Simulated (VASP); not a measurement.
Computed with PBE GGA, VASP's PBE PAW potentials (set 64) (plane waves; VASP 6.6.1).

A VASP calculation is set up with these files.

INCAR:
```
NELM  =  100   # most electronic steps
LCHARG  =  .FALSE.
ISIF  =  3
NSW  =  40   # most ionic steps
SIGMA  =  0.1
LASPH  =  .TRUE.   # aspherical one-centre terms
LREAL  =  .FALSE.   # projection in real space or not
PREC  =  Accurate
LWAVE  =  .FALSE.
EDIFFG  =  -0.02
ENCUT  =  620   # plane-wave cut-off (eV)
IBRION  =  2   # conjugate gradients
ALGO  =  Normal
GGA  =  PE   # PBE
ISMEAR  =  1
PSTRESS  =  200   # kbar
SYSTEM  =  Li
EDIFF  =  1E-6   # SCF stop (eV)
```

**POSCAR**
```
Li
1
   -1.5091411366     1.5091411366     1.5091411366
    1.5091411366    -1.5091411366     1.5091411366
    1.5091411366     1.5091411366    -1.5091411366
Li
1
Direct
  0.0000000000   0.0000000000   0.0000000000
```

File KPOINTS:
```
Automatic mesh
0
gamma
  17 17 17
```

POTCAR, in this order: Li_sv (PBE.64 set). Program: vasp_std.

Output of the run:

### OSZICAR
```
       N       E                     dE             d eps       ncg     rms          rms(c)
DAV:   1     0.974392604633E+00    0.97439E+00   -0.86243E+02  1685   0.493E+02
DAV:   2    -0.164165552372E+01   -0.26160E+01   -0.25134E+01  2380   0.609E+01
DAV:   3    -0.173809656072E+01   -0.96441E-01   -0.96257E-01  2000   0.899E+00
DAV:   4    -0.174058351963E+01   -0.24870E-02   -0.24867E-02  2185   0.114E+00
DAV:   5    -0.174061158805E+01   -0.28068E-04   -0.28067E-04  2020   0.828E-02    0.420E-01
DAV:   6    -0.174226785756E+01   -0.16563E-02   -0.85221E-04  2300   0.171E-01    0.279E-01
DAV:   7    -0.174377813032E+01   -0.15103E-02   -0.22231E-03  1930   0.328E-01    0.291E-02
DAV:   8    -0.174375950582E+01    0.18624E-04   -0.38003E-05  1955   0.765E-02    0.570E-03
DAV:   9    -0.174375705263E+01    0.24532E-05   -0.37409E-06  2295   0.209E-02    0.160E-03
DAV:  10    -0.174375631128E+01    0.74135E-06   -0.89814E-08   955   0.371E-03
   1 F= -.27552047E-01 E0= -.27560174E-01  d E =-.275520E-01
       N       E                     dE             d eps       ncg     rms          rms(c)
DAV:   1    -0.164899810535E+01    0.94759E-01   -0.16904E+00  2030   0.150E+01    0.239E+00
DAV:   2    -0.162750547344E+01    0.21493E-01   -0.11638E-01  1810   0.402E+00    0.148E+00
DAV:   3    -0.161212414546E+01    0.15381E-01   -0.43515E-02  2965   0.147E+00    0.290E-01
DAV:   4    -0.161156682666E+01    0.55732E-03   -0.10354E-03  2525   0.412E-01    0.416E-02
DAV:   5    -0.161162377392E+01   -0.56947E-04   -0.20275E-04  1915   0.155E-01    0.943E-03
DAV:   6    -0.161162919002E+01   -0.54161E-05   -0.86218E-06  2065   0.377E-02    0.180E-03
DAV:   7    -0.161162786712E+01    0.13229E-05   -0.50008E-07  1010   0.861E-03    0.115E-03
DAV:   8    -0.161162789444E+01   -0.27323E-07   -0.50766E-08   835   0.365E-03
   2 F= -.98758920E-01 E0= -.98758134E-01  d E =-.712069E-01
       N       E                     dE             d eps       ncg     rms          rms(c)
DAV:   1    -0.155254376947E+01    0.59084E-01   -0.24792E-01  2010   0.542E+00    0.919E-01
DAV:   2    -0.154899114339E+01    0.35526E-02   -0.13229E-02  1870   0.128E+00    0.556E-01
DAV:   3    -0.154674917229E+01    0.22420E-02   -0.58975E-03  2700   0.555E-01    0.860E-02
DAV:   4    -0.154671296073E+01    0.36212E-04   -0.26483E-04  2100   0.180E-01    0.191E-02
DAV:   5    -0.154672575720E+01   -0.12796E-04   -0.37925E-05  1845   0.682E-02    0.275E-03
DAV:   6    -0.154672570514E+01    0.52058E-07   -0.20353E-06  1555   0.197E-02
   3 F= -.10606077E+00 E0= -.10604897E+00  d E =-.785087E-01
       N       E                     dE             d eps       ncg     rms          rms(c)
DAV:   1    -0.153861671512E+01    0.81090E-02   -0.32997E-03  1970   0.611E-01    0.106E-01
DAV:   2    -0.153856940340E+01    0.47312E-04   -0.17828E-04  1885   0.146E-01    0.641E-02
DAV:   3    -0.153853938797E+01    0.30015E-04   -0.80755E-05  2585   0.650E-02    0.102E-02
DAV:   4    -0.153853785995E+01    0.15280E-05   -0.37806E-06  1550   0.227E-02    0.267E-03
DAV:   5    -0.153853835184E+01   -0.49189E-06   -0.51048E-07   850   0.872E-03
   4 F= -.10614346E+00 E0= -.10613040E+00  d E =-.785914E-01
```

**OUTCAR**
```
------------------------ aborting loop because EDIFF is reached ----------------------------------------
  FORCE on cell =-STRESS in cart. coord.  units (eV):
  Direction    XX          YY          ZZ          XY          YZ          ZX
  --------------------------------------------------------------------------------------
  Total        1.4323599      1.4323599      1.4323599      0.0000000     -0.0000000      0.0000000
  in kB      199.9951213    199.9951213    199.9951213      0.0000000     -0.0000000      0.0000000
  external PRESSURE =      -0.0048787 kB  Pullay stress =     200.0000000 kB
  volume of cell :       11.47
      direct lattice vectors                 reciprocal lattice vectors
    -1.420892164  1.420892164  1.420892164     0.000000000  0.351891588  0.351891588
     1.420892164 -1.420892164  1.420892164     0.351891588  0.000000000  0.351891588
     1.420892164  1.420892164 -1.420892164     0.351891588  0.351891588  0.000000000
 POSITION                                       TOTAL-FORCE (eV/Angst)
 -----------------------------------------------------------------------------------
      0.00000      2.84178      0.00000        -0.000000      0.000000     -0.000000
 -----------------------------------------------------------------------------------
    total drift:                               -0.000000     -0.000000      0.000000
  FREE ENERGIE OF THE ION-ELECTRON SYSTEM (eV)
  ---------------------------------------------------
  free  energy   TOTEN  =        -1.5385383518 eV

  energy  without entropy=       -1.5384991644  energy(sigma->0) =       -1.53852529
  enthalpy is  TOTEN    =        -0.1061434638 eV   P V=        1.4323948880

 reached required accuracy - stopping structural energy minimisation
```
(Selected blocks of OUTCAR.)

File CONTCAR:
```
Li
   1.00000000000000
    -1.4208921642584340    1.4208921642584340    1.4208921642584340
     1.4208921642584340   -1.4208921642584340    1.4208921642584340
     1.4208921642584340    1.4208921642584340   -1.4208921642584340
  Li
     1
Direct
     1.0000000000000000    0.0000000000000000    1.0000000000000000
```

Energy and stress use the plane-wave basis of the starting cell.

The compound is Li in the bcc structure. This run relaxes it under an external pressure of 20 GPa. Symmetry was kept, so distortions that lower it aren't found.
